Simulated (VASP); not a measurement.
# ZrBr (Fm-3m) in VASP: further runs

ZrBr is run at these levels: PBE; tasks: single point.

All numbers are computed with VASP 6.6.1; they aren't measurements. Logs are shortened: lines on timing, memory, paths and dates and some standing lists are left out, and cuts for length are marked.

### 1 The cell of the first run

It takes space group Fm-3m (No. 225, cubic). Conventional cell: a = 5.494 Å, b = 5.494 Å, c = 5.494 Å, α = 90.00°, β = 90.00°, γ = 90.00°. Within 3.6 Å of Zr (site symmetry m-3m) lie 6 Br at 2.75 Å. Br (site symmetry m-3m) has 6 Zr at 2.75 Å within 3.6 Å.

The cell was generated, and may not be a known phase.

### 2 Single point, PBE, collinear spin

Input file INCAR:

```
PREC = Accurate
ENCUT = 500
EDIFF = 1E-6
ISMEAR = 0
SIGMA = 0.1
LREAL = False
LASPH = True
NELM = 200
ALGO = Normal
ISIF = 2
LWAVE = False
LCHARG = False
ISPIN = 2
MAGMOM = 1 0
LORBIT = 11
LMAXMIX = 4
GGA = PE
NBANDS = 20
GGA_COMPAT = False
```

Input file KPOINTS:

```
regular mesh
0
Gamma
  6 6 6
```

Input file POSCAR:

```
ZrBr
1.0
    0.0000000000      2.7471355800      2.7471355800
    2.7471355800      0.0000000000      2.7471355800
    2.7471355800      2.7471355800      0.0000000000
Zr Br
1 1
Direct
    0.0000000000      0.0000000000      0.0000000000
    0.5000000000      0.5000000000      0.5000000000
```

Potentials or basis: VASP PAW PBE potentials, release 64 (Zr_sv, Br).

On the command line:

```
$ cat potpaw_PBE.64/Zr_sv/POTCAR potpaw_PBE.64/Br/POTCAR > POTCAR
$ mpirun -np 1 vasp_std > vasp.out
```

OUTCAR:

```text
PREC = Accurate
   ENCUT = 500
   EDIFF = 1E-6
   ISMEAR = 0
   LREAL = False
   LASPH = True
   NELM = 200
   ISIF = 2
   ISPIN = 2
   LORBIT = 11
   GGA = PE

 ion  position               nearest neighbor table
   1  0.000  0.000  0.000-   2 2.75   2 2.75   2 2.75   2 2.75   2 2.75   2 2.75
   2  0.500  0.500  0.500-   1 2.75   1 2.75   1 2.75   1 2.75   1 2.75   1 2.75

  LATTYP: Found a face centered cubic cell.
 ALAT       =     5.4942711600

  Lattice vectors:

 A1 = (   0.0000000000,   2.7471355800,   2.7471355800)
 A2 = (   2.7471355800,   0.0000000000,   2.7471355800)
 A3 = (   2.7471355800,   2.7471355800,   0.0000000000)

Analysis of symmetry for initial positions (statically):
=====================================================================
 Subroutine PRICEL returns:
 Original cell was already a primitive cell.

 Routine SETGRP: Setting up the symmetry group for a
 face centered cubic supercell.

 Subroutine GETGRP returns: Found 48 space group operations
 (whereof 48 operations were pure point group operations)
 out of a pool of 48 trial point group operations.

The static configuration has the point symmetry O_h .

Analysis of symmetry for dynamics (positions and initial velocities):
=====================================================================
 Subroutine PRICEL returns:
 Original cell was already a primitive cell.

 Routine SETGRP: Setting up the symmetry group for a
 face centered cubic supercell.

 Subroutine GETGRP returns: Found 48 space group operations
 (whereof 48 operations were pure point group operations)
 out of a pool of 48 trial point group operations.

The dynamic configuration has the point symmetry O_h .

Analysis of structural, dynamic, and magnetic symmetry:
=====================================================================
 Subroutine PRICEL returns:
 Original cell was already a primitive cell.

 Routine SETGRP: Setting up the symmetry group for a
 face centered cubic supercell.

 Subroutine GETGRP returns: Found 48 space group operations
 (whereof 48 operations were pure point group operations)
 out of a pool of 48 trial point group operations.

The overall configuration has the point symmetry O_h .

 Subroutine INISYM returns: Found 48 space group operations
 (whereof 48 operations are pure point group operations),
 and found     1 'primitive' translations

----------------------------------------------------------------------------------------

                                     Primitive cell

  volume of cell :      41.4639

  direct lattice vectors                    reciprocal lattice vectors
     0.000000000  2.747135580  2.747135580    -0.182007762  0.182007762  0.182007762
     2.747135580  0.000000000  2.747135580     0.182007762 -0.182007762  0.182007762
     2.747135580  2.747135580  0.000000000     0.182007762  0.182007762 -0.182007762

  length of vectors
     3.885036395  3.885036395  3.885036395     0.315246692  0.315246692  0.315246692

  position of ions in fractional coordinates (direct lattice)
     0.000000000  0.000000000  0.000000000
     0.500000000  0.500000000  0.500000000

  ion indices of the primitive-cell ions
   primitive index   ion index
                 1           1
                 2           2

----------------------------------------------------------------------------------------

 KPOINTS: regular mesh

Automatic generation of k-mesh.
 Grid dimensions read from file:
 generate k-points for:    6    6    6

 Generating k-lattice:

  Cartesian coordinates                     Fractional coordinates (reciprocal lattice)
    -0.030334627  0.030334627  0.030334627     0.166666667  0.000000000  0.000000000
     0.030334627 -0.030334627  0.030334627     0.000000000  0.166666667  0.000000000
     0.030334627  0.030334627 -0.030334627     0.000000000  0.000000000  0.166666667

  Length of vectors
     0.052541115  0.052541115  0.052541115

  Shift w.r.t. Gamma in fractional coordinates (k-lattice)
     0.000000000  0.000000000  0.000000000

 Subroutine IBZKPT returns following result:
 ===========================================

 Found     16 irreducible k-points:

 Following reciprocal coordinates:
            Coordinates               Weight
  0.000000  0.000000  0.000000      1.000000
  0.166667  0.000000  0.000000      8.000000
  0.333333  0.000000  0.000000      8.000000
  0.500000  0.000000  0.000000      4.000000
  0.166667  0.166667  0.000000      6.000000
  0.333333  0.166667  0.000000     24.000000
[... 8 lines left out ...]
 -0.333333  0.333333  0.166667     24.000000
 -0.333333  0.500000  0.166667     12.000000
   k-points           NKPTS =     16   k-points in BZ     NKDIM =     16   number of bands    NBANDS=     20
   number of dos      NEDOS =    301   number of ions     NIONS =      2
   total plane-waves  NPLWV =  21952
   dimension x,y,z NGX =    28 NGY =   28 NGZ =   28
   dimension x,y,z NGXF=    56 NGYF=   56 NGZF=   56
   ions per type =               1   1
   NGX,Y,Z   is equivalent  to a cutoff of  11.98, 11.98, 11.98 a.u.
   NGXF,Y,Z  is equivalent  to a cutoff of  23.96, 23.96, 23.96 a.u.
 SYSTEM =  unknown system
   PREC   = accura    normal or accurate (medium, high low for compatibility)
   ISTART =      0    job   : 0-new  1-cont  2-samecut
   ICHARG =      2    charge: 1-file 2-atom 10-const
   ISPIN  =      2    spin polarized calculation?
   LNONCOLLINEAR =      F non collinear calculations
   LSORBIT =      F    spin-orbit coupling
   LASPH  =      T    aspherical Exc in radial PAW
   ENCUT  =  500.0 eV  36.75 Ry    6.06 a.u.   7.08  7.08  7.08*2*pi/ulx,y,z
   NELM   =    200;   NELMIN=  2; NELMDL= -5     # of ELM steps
   EDIFF  = 0.1E-05   stopping-criterion for ELM
   LREAL  =      F    real-space projection
   EDIFFG = 0.1E-04   stopping-criterion for IOM
   NSW    =      0    number of steps for IOM
   IBRION =     -1    ionic relax: 0-MD 1-quasi-New 2-CG
   NFREE  =      0    steps in history (QN), initial steepest desc. (CG)
   ISIF   =      2    stress and relaxation
   ISYM   =      2    0-nonsym 1-usesym 2-fastsym
   POTIM  = 0.5000    time-step for ionic-motion
   TEBEG  =    0.0;   TEEND  =   0.0 temperature during run
   PSTRESS=    0.0 pullay stress
   NELECT =      19.0000    total number of electrons
   NUPDOWN=      -1.0000    fix difference up-down
   EMIN   =  10.00;   EMAX   =-10.00  energy-range for DOS
   EFERMI =   0.00;   METHOD = LEGACY
   ISMEAR =     0;   SIGMA  =   0.10  broadening in eV -4-tet -1-fermi 0-gaus
   EFERMI_NEDOS =   21; number of points for ismear=-14 and -15
   IALGO  =     38    algorithm
   IMIX   =      4    mixing-type and parameters
     AMIX     =   0.40;   BMIX     =  1.00
     AMIX_MAG =   1.60;   BMIX_MAG =  1.00
  volume/ion in A,a.u.               =      20.73       139.91
  Fermi-wavevector in a.u.,A,eV,Ry     =   1.262126  2.385072 21.673554  1.592961
  Thomas-Fermi vector in A             =   2.395550
   LORBIT       =     11    0 simple, 1 ext, 2 COOP (PROOUT), +10 PAW based schemes
   GGA     = PE    functional components
   LHFCALC =     F    Hartree Fock is set to
   AEXX    =    0.0000 exact exchange contribution
   IVDW    =     0    specifies the selected vdW correction
   LEPSILON=     F    determine dielectric tensor
   LRPA    =     F    only Hartree local field effects (RPA)
 spin polarized calculation
 Gauss-broadening in eV      SIGMA  =   0.10
  energy-cutoff  :      500.00
  volume of cell :       41.46
 maximum number of plane-waves:      1067
   NGX = 15   NGY = 15   NGZ = 15

 number of electron      19.0000000 magnetization      -0.0000629

 number of electron      19.0000000 magnetization       0.0000232

 Free energy of the ion-electron system (eV)
  ---------------------------------------------------
  ext. energy  EPLUGINS =         0.00000000
  ---------------------------------------------------
  free energy    TOTEN  =        -9.94482012 eV

  energy without entropy =       -9.93563275  energy(sigma->0) =       -9.94022644

 E-fermi :   9.9994     XC(G=0): -10.9854

 val. band max:        9.9914062100   @ k =   0.3333   0.0000   0.0000
 cond. band min:      10.0685698423   @ k =   0.1667   0.0000   0.0000
 fundamental gap:      0.0771636323
 Fermi energy:         9.9994289203

 spin component 1

 k-point     1 :       0.0000    0.0000    0.0000
  band No.  band energies     occupation
      1     -40.0654      1.00000
      2     -18.1187      1.00000
      3     -18.1187      1.00000
      4     -18.1187      1.00000
      5      -9.3666      1.00000
      6       4.1380      1.00000
[... 12 lines left out ...]
     19      23.6123      0.00000
     20      23.6123      0.00000

 k-point     2 :       0.1667    0.0000    0.0000
  band No.  band energies     occupation
      1     -40.0617      1.00000
      2     -18.1869      1.00000
      3     -18.1226      1.00000
      4     -18.1226      1.00000
      5      -9.1628      1.00000
      6       2.9870      1.00000
[... 12 lines left out ...]
     19      22.4083      0.00000
     20      22.4083      0.00000

 k-point     3 :       0.3333    0.0000    0.0000
  band No.  band energies     occupation
      1     -40.0544      1.00000
      2     -18.3183      1.00000
      3     -18.1304      1.00000
      4     -18.1304      1.00000
      5      -8.7344      1.00000
      6       1.4189      1.00000
[... 12 lines left out ...]
     19      20.9809      0.00000
     20      20.9809      0.00000

 k-point     4 :       0.5000    0.0000    0.0000
  band No.  band energies     occupation
      1     -40.0507      1.00000
      2     -18.3816      1.00000
      3     -18.1343      1.00000
      4     -18.1343      1.00000
      5      -8.5064      1.00000
      6       0.7793      1.00000
[... 242 lines left out ...]
     19      21.5989      0.00000
     20      24.1797      0.00000

 k-point    15 :      -0.3333    0.3333    0.1667
  band No.  band energies     occupation
      1     -40.0471      1.00000
      2     -18.2978      1.00000
      3     -18.2167      1.00000
      4     -18.1717      1.00000
      5      -8.6746      1.00000
      6       1.6899      1.00000
[... 12 lines left out ...]
     19      21.4037      0.00000
     20      23.2518      0.00000

 k-point    16 :      -0.3333    0.5000    0.1667
  band No.  band energies     occupation
      1     -40.0459      1.00000
      2     -18.2705      1.00000
      3     -18.2172      1.00000
      4     -18.2052      1.00000
      5      -8.7735      1.00000
      6       2.1869      1.00000
[... 12 lines left out ...]
     19      21.1651      0.00000
     20      21.2841      0.00000
 Fermi energy:         9.9994289203

 spin component 2

 k-point     1 :       0.0000    0.0000    0.0000
  band No.  band energies     occupation
      1     -40.0654      1.00000
      2     -18.1187      1.00000
      3     -18.1187      1.00000
      4     -18.1187      1.00000
      5      -9.3666      1.00000
      6       4.1380      1.00000
[... 12 lines left out ...]
     19      23.6124      0.00000
     20      23.6124      0.00000

 k-point     2 :       0.1667    0.0000    0.0000
  band No.  band energies     occupation
      1     -40.0617      1.00000
      2     -18.1869      1.00000
      3     -18.1226      1.00000
      4     -18.1226      1.00000
      5      -9.1628      1.00000
      6       2.9870      1.00000
[... 12 lines left out ...]
     19      22.4083      0.00000
     20      22.4083      0.00000

 k-point     3 :       0.3333    0.0000    0.0000
  band No.  band energies     occupation
      1     -40.0544      1.00000
      2     -18.3183      1.00000
      3     -18.1304      1.00000
      4     -18.1304      1.00000
      5      -8.7344      1.00000
      6       1.4189      1.00000
[... 12 lines left out ...]
     19      20.9809      0.00000
     20      20.9809      0.00000

 k-point     4 :       0.5000    0.0000    0.0000
  band No.  band energies     occupation
      1     -40.0507      1.00000
      2     -18.3816      1.00000
      3     -18.1343      1.00000
      4     -18.1343      1.00000
      5      -8.5064      1.00000
      6       0.7793      1.00000
[... 245 lines left out ...]
 k-point    15 :      -0.3333    0.3333    0.1667
  band No.  band energies     occupation
      1     -40.0471      1.00000
      2     -18.2978      1.00000
      3     -18.2167      1.00000
      4     -18.1717      1.00000
      5      -8.6746      1.00000
      6       1.6899      1.00000
[... 12 lines left out ...]
     19      21.4037      0.00000
     20      23.2518      0.00000

 k-point    16 :      -0.3333    0.5000    0.1667
  band No.  band energies     occupation
      1     -40.0459      1.00000
      2     -18.2705      1.00000
      3     -18.2172      1.00000
      4     -18.2052      1.00000
      5      -8.7736      1.00000
      6       2.1870      1.00000
[... 12 lines left out ...]
     19      21.1650      0.00000
     20      21.2842      0.00000

------------------------ aborting loop because EDIFF is reached ----------------------------------------

  FORCE on cell =-STRESS in cart. coord.  units (eV):
  Direction    XX          YY          ZZ          XY          YZ          ZX
  --------------------------------------------------------------------------------------
  -------------------------------------------------------------------------------------
  Total        1.0062848      1.0062848      1.0062848     -0.0000000     -0.0000000     -0.0000000
  in kB       38.8831295     38.8831295     38.8831295     -0.0000000     -0.0000000     -0.0000000
  external PRESSURE =      38.8831295 kB  Pullay stress =       0.0000000 kB

 VOLUME and BASIS-vectors are now :
 -----------------------------------------------------------------------------
  energy-cutoff  :      500.00
  volume of cell :       41.46
      direct lattice vectors                 reciprocal lattice vectors
     0.000000000  2.747135580  2.747135580    -0.182007762  0.182007762  0.182007762
     2.747135580  0.000000000  2.747135580     0.182007762 -0.182007762  0.182007762
     2.747135580  2.747135580  0.000000000     0.182007762  0.182007762 -0.182007762

 POSITION                                       TOTAL-FORCE (eV/Angst)
 -----------------------------------------------------------------------------------
      0.00000      0.00000      0.00000        -0.000000      0.000000      0.000000
      2.74714      2.74714      2.74714         0.000000     -0.000000     -0.000000
 -----------------------------------------------------------------------------------
    total drift:                                0.000000      0.000000      0.000000

  FREE ENERGIE OF THE ION-ELECTRON SYSTEM (eV)
  ---------------------------------------------------
  free  energy   TOTEN  =        -9.9448201198 eV

  energy  without entropy=       -9.9356327547  energy(sigma->0) =       -9.94022644

 total charge

# of ion       s       p       d       tot
------------------------------------------
    1        2.104   5.928   1.857   9.890
    2        1.606   3.223   0.143   4.971
--------------------------------------------------
tot          3.710   9.151   2.000  14.861

 magnetization (x)

# of ion       s       p       d       tot
------------------------------------------
    1       -0.000   0.000  -0.000  -0.000
    2       -0.000  -0.000   0.000  -0.000
--------------------------------------------------
tot         -0.000  -0.000  -0.000  -0.000
```

Run time: 33 s. Hardware: 1 thread of Intel Xeon 8481C, shared host; peak memory 0.17 GiB.

Results:

* Free energy: -9.9448 eV
* Pressure: 3.9 GPa
* Net moment: 0.00 μB per cell
* Valence electrons inside the program's atomic spheres: Zr 9.89; Br 4.97

Caveat: the cell stands under pressure.

[end of part 1 of 2]
